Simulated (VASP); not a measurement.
# BaSb2Os2 (I4/mmm) in VASP: single point with r2SCAN

Aim: the single point of BaSb2Os2 with r2SCAN.

Program: VASP 6.6.1. These are calculated values, not measurements. Logs are shortened: lines on timing, memory, paths and dates and some standing lists are left out, and cuts for length are marked.

### Step 1. The cell of the first run

The structure is tetragonal, space group I4/mmm (No. 139). Conventional cell: a = 4.448 Å, b = 4.448 Å, c = 12.536 Å, α = 90.00°, β = 90.00°, γ = 90.00°. Os (site symmetry -4m2) has 4 Sb at 2.59 Å and 4 Os at 3.15 Å within 3.4 Å. Within 4.8 Å of Ba (site symmetry 4/mmm) lie 10 Sb at 3.62 to 4.47 Å and 8 Os at 3.84 Å and 4 Ba at 4.45 Å. Within 3.4 Å of Sb (site symmetry 4mm) lie 4 Os at 2.59 Å.

### Step 2. Single point, r2SCAN

POSCAR reads:

```
BaSb2Os2
1.0
   -2.2239564919      2.2239564919      6.2680069467
    2.2239564919     -2.2239564919      6.2680069467
    2.2239564919      2.2239564919     -6.2680069467
Os Ba Sb
2 1 2
Direct
    0.7500000000      0.2500000000      0.5000000000
    0.2500000000      0.7500000000      0.5000000000
    0.0000000000      0.0000000000      0.0000000000
    0.3562619533      0.3562619533      0.0000000000
    0.6437380467      0.6437380467      0.0000000000
```

INCAR.step1 reads:

```
PREC = Accurate
ENCUT = 520
ISMEAR = -1
SIGMA = 0.05
LREAL = F
LASPH = T
NELM = 80
NBANDS = 26
GGA = PE
ALGO = Normal
EDIFF = 1E-4
LWAVE = T
LCHARG = F
```

INCAR.step2 reads:

```
PREC = Accurate
ENCUT = 520
EDIFF = 1E-6
ISMEAR = -1
SIGMA = 0.05
LREAL = F
LASPH = T
NELM = 80
ALGO = Normal
ISIF = 2
LWAVE = F
LCHARG = F
METAGGA = R2SCAN
LMIXTAU = T
NBANDS = 26
ISTART = 1
```

KPOINTS reads:

```
regular mesh
0
Gamma
  8 8 8
```

Potentials or basis: VASP PAW PBE potentials, release 64 (Os, Ba_sv, Sb).

Run with:

```sh
> cat potpaw_PBE.64/Os/POTCAR potpaw_PBE.64/Ba_sv/POTCAR potpaw_PBE.64/Sb/POTCAR > POTCAR
> cp INCAR.step1 INCAR
> mpirun -np 1 vasp_std > vasp.out
> cp INCAR.step2 INCAR
> mpirun -np 1 vasp_std > vasp.out
```

OUTCAR:

```text
PREC = Accurate
   ENCUT = 520
   EDIFF = 1E-6
   ISMEAR = -1
   LREAL = F
   LASPH = T
   NELM = 80
   ISIF = 2
   METAGGA = R2SCAN
   ISTART = 1

 ion  position               nearest neighbor table
   1  0.750  0.250  0.500-   4 2.59   5 2.59   4 2.59   5 2.59   2 3.15   2 3.15   2 3.15   2 3.15
                             3 3.84   3 3.84   3 3.84   3 3.84
   2  0.250  0.750  0.500-   4 2.59   5 2.59   4 2.59   5 2.59   1 3.15   1 3.15   1 3.15   1 3.15
                             3 3.84   3 3.84   3 3.84   3 3.84
   3  0.000  0.000  0.000-   5 3.62   5 3.62   4 3.62   5 3.62   4 3.62   4 3.62   5 3.62   4 3.62
                             1 3.84   2 3.84   1 3.84   2 3.84   1 3.84   1 3.84   2 3.84   2 3.84
   4  0.356  0.356  0.000-   1 2.59   2 2.59   2 2.59   1 2.59   5 3.60   3 3.62   3 3.62   3 3.62
                             3 3.62
   5  0.644  0.644  0.000-   2 2.59   1 2.59   1 2.59   2 2.59   4 3.60   3 3.62   3 3.62   3 3.62
                             3 3.62

  LATTYP: Found a body centered tetragonal cell.
 ALAT       =     4.4479129838
 C/A-ratio  =     2.8184035837

  Lattice vectors:

 A1 = (  -2.2239564919,   2.2239564919,   6.2680069467)
 A2 = (   2.2239564919,  -2.2239564919,   6.2680069467)
 A3 = (   2.2239564919,   2.2239564919,  -6.2680069467)

Analysis of symmetry for initial positions (statically):
=====================================================================
 Subroutine PRICEL returns:
 Original cell was already a primitive cell.

 Routine SETGRP: Setting up the symmetry group for a
 body centered tetragonal supercell.

 Subroutine GETGRP returns: Found 16 space group operations
 (whereof 16 operations were pure point group operations)
 out of a pool of 16 trial point group operations.

The static configuration has the point symmetry D_4h.

Analysis of symmetry for dynamics (positions and initial velocities):
=====================================================================
 Subroutine PRICEL returns:
 Original cell was already a primitive cell.

 Routine SETGRP: Setting up the symmetry group for a
 body centered tetragonal supercell.

 Subroutine GETGRP returns: Found 16 space group operations
 (whereof 16 operations were pure point group operations)
 out of a pool of 16 trial point group operations.

The dynamic configuration has the point symmetry D_4h.

 Subroutine INISYM returns: Found 16 space group operations
 (whereof 16 operations are pure point group operations),
 and found     1 'primitive' translations

[... 104 lines left out ...]
   IBRION =     -1    ionic relax: 0-MD 1-quasi-New 2-CG
   NFREE  =      0    steps in history (QN), initial steepest desc. (CG)
   ISIF   =      2    stress and relaxation
   ISYM   =      2    0-nonsym 1-usesym 2-fastsym
   POTIM  = 0.5000    time-step for ionic-motion
   TEBEG  =    0.0;   TEEND  =   0.0 temperature during run
   PSTRESS=    0.0 pullay stress
   NELECT =      36.0000    total number of electrons
   NUPDOWN=      -1.0000    fix difference up-down
   EMIN   =  10.00;   EMAX   =-10.00  energy-range for DOS
   EFERMI =   0.00;   METHOD = LEGACY
   ISMEAR =    -1;   SIGMA  =   0.05  broadening in eV -4-tet -1-fermi 0-gaus
   EFERMI_NEDOS =   21; number of points for ismear=-14 and -15
   IALGO  =     38    algorithm
   IMIX   =      4    mixing-type and parameters
     AMIX     =   0.40;   BMIX     =  1.00
     AMIX_MAG =   1.60;   BMIX_MAG =  1.00
  volume/ion in A,a.u.               =      24.80       167.37
  Fermi-wavevector in a.u.,A,eV,Ry     =   1.083998  2.048458 15.987537  1.175051
  Thomas-Fermi vector in A             =   2.220077
   LORBIT       =      0    0 simple, 1 ext, 2 COOP (PROOUT), +10 PAW based schemes
   METAGGA = R2SCAN    functional components
   LHFCALC =     F    Hartree Fock is set to
   AEXX    =    0.0000 exact exchange contribution
   IVDW    =     0    specifies the selected vdW correction
   LEPSILON=     F    determine dielectric tensor
   LRPA    =     F    only Hartree local field effects (RPA)
 non-spin polarized calculation
  energy-cutoff  :      520.00
  volume of cell :      124.01
 maximum number of plane-waves:      3363
 NGX is ok and might be reduce to    54
   NGX = 27   NGY = 27   NGZ = 27

 number of electron      35.9999999 magnetization

 Free energy of the ion-electron system (eV)
  ---------------------------------------------------
  ext. energy  EPLUGINS =         0.00000000
  ---------------------------------------------------
  free energy    TOTEN  =      -184.57601709 eV

  energy without entropy =     -184.56280642  energy(sigma->0) =     -184.56941175

 E-fermi :   6.5434     XC(G=0): -11.1851

 val. band max:        6.4897805905   @ k =  -0.3750   0.3750   0.2500
 cond. band min:       6.5669504782   @ k =  -0.2500   0.5000   0.2500
 fundamental gap:      0.0771698877
 Fermi energy:         6.5433870243

 k-point     1 :       0.0000    0.0000    0.0000
  band No.  band energies     occupation
      1     -22.7302      2.00000
      2      -7.5325      2.00000
      3      -7.5325      2.00000
      4      -7.5308      2.00000
      5      -5.4920      2.00000
      6      -3.4036      2.00000
[... 685 lines left out ...]
     25      11.2852      0.00000
     26      11.6971      0.00000

 [... further k-points ...]

------------------------ aborting loop because EDIFF is reached ----------------------------------------

  FORCE on cell =-STRESS in cart. coord.  units (eV):
  Direction    XX          YY          ZZ          XY          YZ          ZX
  --------------------------------------------------------------------------------------
  -------------------------------------------------------------------------------------
  Total        0.3784374      0.3784374      0.2234252      0.0000000     -0.0000000      0.0000000
  in kB        4.8894798      4.8894798      2.8866943      0.0000000     -0.0000000      0.0000000
  external PRESSURE =       4.2218846 kB  Pullay stress =       0.0000000 kB

 VOLUME and BASIS-vectors are now :
 -----------------------------------------------------------------------------
  energy-cutoff  :      520.00
  volume of cell :      124.01
      direct lattice vectors                 reciprocal lattice vectors
    -2.223956492  2.223956492  6.268006947     0.000000000  0.224824542  0.079770173
     2.223956492 -2.223956492  6.268006947     0.224824542  0.000000000  0.079770173
     2.223956492  2.223956492 -6.268006947     0.224824542  0.224824542  0.000000000

 POSITION                                       TOTAL-FORCE (eV/Angst)
 -----------------------------------------------------------------------------------
      0.00000      2.22396      3.13400        -0.000000     -0.000000     -0.000000
      2.22396      0.00000      3.13400        -0.000000     -0.000000     -0.000000
      0.00000      0.00000      0.00000        -0.000000     -0.000000     -0.000000
      0.00000      0.00000      4.46610         0.000000      0.000000     -0.012701
      0.00000      0.00000      8.06991         0.000000      0.000000      0.012701
 -----------------------------------------------------------------------------------
    total drift:                                0.000000      0.000000      0.000000

  FREE ENERGIE OF THE ION-ELECTRON SYSTEM (eV)
  ---------------------------------------------------
  free  energy   TOTEN  =      -184.5760170904 eV

  energy  without entropy=     -184.5628064153  energy(sigma->0) =     -184.56941175
```

It took 21 min on 1 thread of Intel Xeon Platinum 8375C at 2.90GHz (Ice Lake), shared host; peak memory 0.57 GiB.

Results:

```
Free energy            : -184.5760 eV
Pressure               : 0.4 GPa
Largest force          : 0.013 eV/Å
Band gap on the k mesh : zero (bands 18 and 19 overlap by 1.01 eV)
```

Forces in eV/Å, atoms in the order of the input:
```
Os   0.000  0.000  0.000
Os   0.000  0.000  0.000
Ba   0.000  0.000  0.000
Sb   0.000  0.000 -0.013
Sb   0.000  0.000  0.013
```

Stress tensor (GPa, compression positive):
```
0.49 0.00 0.00
0.00 0.49 0.00
0.00 0.00 0.29
```

Levels at points of the mesh, in eV from the Fermi level:
| k point | band 14 | band 15 | band 16 | band 17 | band 18 | band 19 | band 20 | band 21 | band 22 | band 23 |
| --- | --- | --- | --- | --- | --- | --- | --- | --- | --- | --- |
| (0.00, 0.00, 0.00) | -1.41 | -1.15 | -0.27 | -0.27 | -0.17 | 0.32 | 1.52 | 3.09 | 3.09 | 3.29 |
| (0.50, 0.00, 0.00) | -1.94 | -1.75 | -1.70 | -1.24 | -0.86 | 1.02 | 1.09 | 1.76 | 3.05 | 3.08 |
| (0.50, 0.50, 0.00) | -2.31 | -2.12 | -1.04 | -0.54 | -0.52 | -0.51 | -0.45 | 1.58 | 1.61 | 4.51 |
| (0.50, 0.50, 0.50) | -1.97 | -0.17 | -0.14 | 0.10 | 0.10 | 0.57 | 1.52 | 1.87 | 3.58 | 3.58 |

Caveat: the PAW data sets were made with another functional, which shifts forces and pressure a little; spin-orbit coupling is left out, which moves the levels of the heavy elements.
